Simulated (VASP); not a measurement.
# BaTiO3 (P4/mmm) in VASP: a series of runs, part 2 of 2

VASP 6.6.1. The steps go on from the part before.

**3. Single point, r2SCAN**

This run uses another cell than the first one, of 13.80 Å³/atom, 1.011 times its volume.

POSCAR

```
BaTiO3
1.0
    4.2000000000      0.0000000000      0.0000000000
    0.0000000000      4.2000000000      0.0000000000
    0.0000000000      0.0000000000      3.9110000000
O Ba Ti
3 1 1
Direct
    0.5000000000      0.5000000000      0.0000000000
    0.5000000000      0.0000000000      0.5000000000
    0.0000000000      0.5000000000      0.5000000000
    0.0000000000      0.0000000000      0.0000000000
    0.5000000000      0.5000000000      0.5000000000
```

INCAR.step1

```
SYSTEM = BaTiO3
PREC = Accurate
ENCUT = 520
ISMEAR = 0
SIGMA = 0.01
LREAL = .FALSE.
LASPH = .TRUE.
NELM = 100
NBANDS = 28
GGA = PE
ALGO = Normal
EDIFF = 1E-4
LWAVE = .TRUE.
LCHARG = .FALSE.
```

INCAR.step2

```
SYSTEM = BaTiO3
PREC = Accurate
ENCUT = 520
EDIFF = 1E-6
ISMEAR = 0
SIGMA = 0.01
LREAL = .FALSE.
LASPH = .TRUE.
NELM = 100
ALGO = Normal
ISIF = 2
LWAVE = .FALSE.
LCHARG = .FALSE.
METAGGA = R2SCAN
LMIXTAU = .TRUE.
NBANDS = 28
ISTART = 1
```

KPOINTS

```
regular mesh
0
G
  6 6 6
  0 0 0
```

Potentials or basis: VASP PAW PBE potentials, release 64 (O, Ba_sv, Ti_sv).

Run with:

```sh
> cat potpaw_PBE.64/O/POTCAR potpaw_PBE.64/Ba_sv/POTCAR potpaw_PBE.64/Ti_sv/POTCAR > POTCAR
> cp INCAR.step1 INCAR
> mpirun -np 1 vasp_std > vasp.out
> cp INCAR.step2 INCAR
> mpirun -np 1 vasp_std > vasp.out
```

OUTCAR:

```text
SYSTEM = BaTiO3
   PREC = Accurate
   ENCUT = 520
   EDIFF = 1E-6
   ISMEAR = 0
   LREAL = .FALSE.
   LASPH = .TRUE.
   NELM = 100
   ISIF = 2
   METAGGA = R2SCAN
   ISTART = 1

 ion  position               nearest neighbor table
   1  0.500  0.500  0.000-   5 1.96   5 1.96   4 2.97   4 2.97   4 2.97   4 2.97
   2  0.500  0.000  0.500-   5 2.10   5 2.10   4 2.87   4 2.87   4 2.87   4 2.87
   3  0.000  0.500  0.500-   5 2.10   5 2.10   4 2.87   4 2.87   4 2.87   4 2.87
   4  0.000  0.000  0.000-   2 2.87   3 2.87   2 2.87   3 2.87   3 2.87   3 2.87   2 2.87   2 2.87
                             1 2.97   1 2.97   1 2.97   1 2.97   5 3.56   5 3.56   5 3.56   5 3.56
   5  0.500  0.500  0.500-   1 1.96   1 1.96   3 2.10   2 2.10   2 2.10   3 2.10   4 3.56   4 3.56
                             4 3.56   4 3.56   4 3.56   4 3.56   4 3.56   4 3.56

  LATTYP: Found a simple tetragonal cell.
 ALAT       =     4.2000000000
 C/A-ratio  =     0.9311904762

  Lattice vectors:

 A1 = (   4.2000000000,   0.0000000000,   0.0000000000)
 A2 = (   0.0000000000,   4.2000000000,   0.0000000000)
 A3 = (   0.0000000000,   0.0000000000,   3.9110000000)

Analysis of symmetry for initial positions (statically):
=====================================================================
 Subroutine PRICEL returns:
 Original cell was already a primitive cell.

 Routine SETGRP: Setting up the symmetry group for a
 simple tetragonal supercell.

 Subroutine GETGRP returns: Found 16 space group operations
 (whereof 16 operations were pure point group operations)
 out of a pool of 16 trial point group operations.

The static configuration has the point symmetry D_4h.

Analysis of symmetry for dynamics (positions and initial velocities):
=====================================================================
 Subroutine PRICEL returns:
 Original cell was already a primitive cell.

 Routine SETGRP: Setting up the symmetry group for a
 simple tetragonal supercell.

 Subroutine GETGRP returns: Found 16 space group operations
 (whereof 16 operations were pure point group operations)
 out of a pool of 16 trial point group operations.

The dynamic configuration has the point symmetry D_4h.

 Subroutine INISYM returns: Found 16 space group operations
 (whereof 16 operations are pure point group operations),
 and found     1 'primitive' translations

----------------------------------------------------------------------------------------

                                     Primitive cell

  volume of cell :      68.9900

  direct lattice vectors                    reciprocal lattice vectors
     4.200000000  0.000000000  0.000000000     0.238095238  0.000000000  0.000000000
     0.000000000  4.200000000  0.000000000     0.000000000  0.238095238  0.000000000
     0.000000000  0.000000000  3.911000000     0.000000000  0.000000000  0.255689082

  length of vectors
     4.200000000  4.200000000  3.911000000     0.238095238  0.238095238  0.255689082

  position of ions in fractional coordinates (direct lattice)
     0.500000000  0.500000000  0.000000000
     0.500000000  0.000000000  0.500000000
     0.000000000  0.500000000  0.500000000
     0.000000000  0.000000000  0.000000000
     0.500000000  0.500000000  0.500000000

[... 27 lines left out ...]
     0.000000000  0.000000000  0.000000000

 Subroutine IBZKPT returns following result:
 ===========================================

 Found     40 irreducible k-points:

 Following reciprocal coordinates:
            Coordinates               Weight
  0.000000  0.000000  0.000000      1.000000
  0.166667  0.000000  0.000000      4.000000
  0.333333  0.000000  0.000000      4.000000
  0.500000  0.000000  0.000000      2.000000
  0.166667  0.166667  0.000000      4.000000
  0.333333  0.166667  0.000000      8.000000
[... 16 lines left out ...]
  0.333333  0.000000  0.333333      8.000000
  0.500000  0.000000  0.333333      4.000000
 [... further k-points ...]
   k-points           NKPTS =     40   k-points in BZ     NKDIM =     40   number of bands    NBANDS=     28
   number of dos      NEDOS =    301   number of ions     NIONS =      5
   total plane-waves  NPLWV =  30720
   dimension x,y,z NGX =    32 NGY =   32 NGZ =   30
   dimension x,y,z NGXF=    64 NGYF=   64 NGZF=   60
   ions per type =               3   1   1
   NGX,Y,Z   is equivalent  to a cutoff of  12.67, 12.67, 12.75 a.u.
   NGXF,Y,Z  is equivalent  to a cutoff of  25.33, 25.33, 25.50 a.u.
 SYSTEM =  BaTiO3
   PREC   = accura    normal or accurate (medium, high low for compatibility)
   ISTART =      1    job   : 0-new  1-cont  2-samecut
   ICHARG =      0    charge: 1-file 2-atom 10-const
   ISPIN  =      1    spin polarized calculation?
   LNONCOLLINEAR =      F non collinear calculations
   LSORBIT =      F    spin-orbit coupling
   LASPH  =      T    aspherical Exc in radial PAW
   ENCUT  =  520.0 eV  38.22 Ry    6.18 a.u.   7.81  7.81  7.27*2*pi/ulx,y,z
   NELM   =    100;   NELMIN=  2; NELMDL=  0     # of ELM steps
   EDIFF  = 0.1E-05   stopping-criterion for ELM
   LREAL  =      F    real-space projection
   EDIFFG = 0.1E-04   stopping-criterion for IOM
   NSW    =      0    number of steps for IOM
   IBRION =     -1    ionic relax: 0-MD 1-quasi-New 2-CG
   NFREE  =      0    steps in history (QN), initial steepest desc. (CG)
   ISIF   =      2    stress and relaxation
   ISYM   =      2    0-nonsym 1-usesym 2-fastsym
   POTIM  = 0.5000    time-step for ionic-motion
   TEBEG  =    0.0;   TEEND  =   0.0 temperature during run
   PSTRESS=    0.0 pullay stress
   NELECT =      40.0000    total number of electrons
   NUPDOWN=      -1.0000    fix difference up-down
   EMIN   =  10.00;   EMAX   =-10.00  energy-range for DOS
   EFERMI =   0.00;   METHOD = LEGACY
   ISMEAR =     0;   SIGMA  =   0.01  broadening in eV -4-tet -1-fermi 0-gaus
   EFERMI_NEDOS =   21; number of points for ismear=-14 and -15
   IALGO  =     38    algorithm
   IMIX   =      4    mixing-type and parameters
     AMIX     =   0.40;   BMIX     =  1.00
     AMIX_MAG =   1.60;   BMIX_MAG =  1.00
  volume/ion in A,a.u.               =      13.80        93.11
  Fermi-wavevector in a.u.,A,eV,Ry     =   1.365105  2.579674 25.354612  1.863511
  Thomas-Fermi vector in A             =   2.491362
   LORBIT       =      0    0 simple, 1 ext, 2 COOP (PROOUT), +10 PAW based schemes
   METAGGA = R2SCAN    functional components
   LHFCALC =     F    Hartree Fock is set to
   AEXX    =    0.0000 exact exchange contribution
   IVDW    =     0    specifies the selected vdW correction
   LEPSILON=     F    determine dielectric tensor
   LRPA    =     F    only Hartree local field effects (RPA)
 non-spin polarized calculation
 Gauss-broadening in eV      SIGMA  =   0.01
  energy-cutoff  :      520.00
  volume of cell :       68.99
 maximum number of plane-waves:      1878
 NGX is ok and might be reduce to    32
   NGX = 15   NGY = 15   NGZ = 15

 number of electron      39.9999994 magnetization

 Free energy of the ion-electron system (eV)
  ---------------------------------------------------
  ext. energy  EPLUGINS =         0.00000000
  ---------------------------------------------------
  free energy    TOTEN  =       -73.96798655 eV

  energy without entropy =      -73.96798655  energy(sigma->0) =      -73.96798655

 E-fermi :   3.1314     XC(G=0): -11.5051

 val. band max:        3.0406911571   @ k =   0.5000   0.5000   0.5000
 cond. band min:       4.8715815723   @ k =   0.0000   0.0000   0.0000
 fundamental gap:      1.8308904152
 Fermi energy:         3.1313626558

 k-point     1 :       0.0000    0.0000    0.0000
  band No.  band energies     occupation
      1     -56.2128      2.00000
      2     -31.3554      2.00000
      3     -31.3290      2.00000
      4     -31.3290      2.00000
      5     -22.6811      2.00000
      6     -14.9021      2.00000
[... 733 lines left out ...]
     27      11.4867      0.00000
     28      12.5029      0.00000

 [... further k-points ...]
[... 5 lines left out ...]
  --------------------------------------------------------------------------------------
  -------------------------------------------------------------------------------------
  Total       -5.7420253     -5.7420253     -0.7848930      0.0000000      0.0000000      0.0000000
  in kB     -133.3488548   -133.3488548    -18.2278154      0.0000000      0.0000000      0.0000000
  external PRESSURE =     -94.9751750 kB  Pullay stress =       0.0000000 kB

 VOLUME and BASIS-vectors are now :
 -----------------------------------------------------------------------------
  energy-cutoff  :      520.00
  volume of cell :       68.99
      direct lattice vectors                 reciprocal lattice vectors
     4.200000000  0.000000000  0.000000000     0.238095238  0.000000000  0.000000000
     0.000000000  4.200000000  0.000000000     0.000000000  0.238095238  0.000000000
     0.000000000  0.000000000  3.911000000     0.000000000  0.000000000  0.255689082

 POSITION                                       TOTAL-FORCE (eV/Angst)
 -----------------------------------------------------------------------------------
      2.10000      2.10000      0.00000         0.000000      0.000000      0.000000
      2.10000      0.00000      1.95550         0.000000      0.000000      0.000000
      0.00000      2.10000      1.95550         0.000000      0.000000      0.000000
      0.00000      0.00000      0.00000         0.000000      0.000000      0.000000
      2.10000      2.10000      1.95550         0.000000      0.000000      0.000000
 -----------------------------------------------------------------------------------
    total drift:                                0.000000     -0.000000     -0.000000

  FREE ENERGIE OF THE ION-ELECTRON SYSTEM (eV)
  ---------------------------------------------------
  free  energy   TOTEN  =       -73.9679865545 eV

  energy  without entropy=      -73.9679865545  energy(sigma->0) =      -73.96798655
```

Wall time 2 min (1 thread of Intel Xeon Platinum 8488C (Sapphire Rapids), shared host); peak memory 0.22 GiB.

What came out:

* Free energy: -73.9680 eV
* Pressure: -9.5 GPa
* Band gap on the k mesh: 1.83 eV, indirect (least direct gap 2.06 eV)

Levels at points of the mesh, in eV from the valence-band top:
| k point | band 17 | band 18 | band 19 | band 20 | band 21 | band 22 | band 23 | band 24 |
| --- | --- | --- | --- | --- | --- | --- | --- | --- |
| (0.00, 0.00, 0.00) | -0.88 | -0.28 | -0.28 | -0.23 | 1.83 | 1.95 | 1.95 | 3.40 |
| (0.50, 0.00, 0.00) | -1.54 | -1.51 | -0.80 | -0.73 | 2.05 | 3.22 | 3.26 | 3.69 |
| (0.50, 0.50, 0.00) | -1.93 | -1.37 | -1.37 | -0.25 | 3.26 | 3.26 | 3.60 | 4.86 |
| (0.00, 0.00, 0.50) | -1.77 | -1.77 | -0.81 | -0.81 | 2.00 | 3.41 | 3.82 | 3.82 |
| (0.50, 0.00, 0.50) | -1.79 | -0.80 | -0.79 | -0.14 | 3.24 | 3.82 | 4.03 | 4.22 |
| (0.50, 0.50, 0.50) | -2.07 | -0.13 | 0.00 | 0.00 | 3.82 | 4.20 | 4.20 | 6.75 |

Caveat: the PAW data sets were made with another functional, which shifts forces and pressure a little; spin-orbit coupling is left out, which moves the levels of the heavy elements.
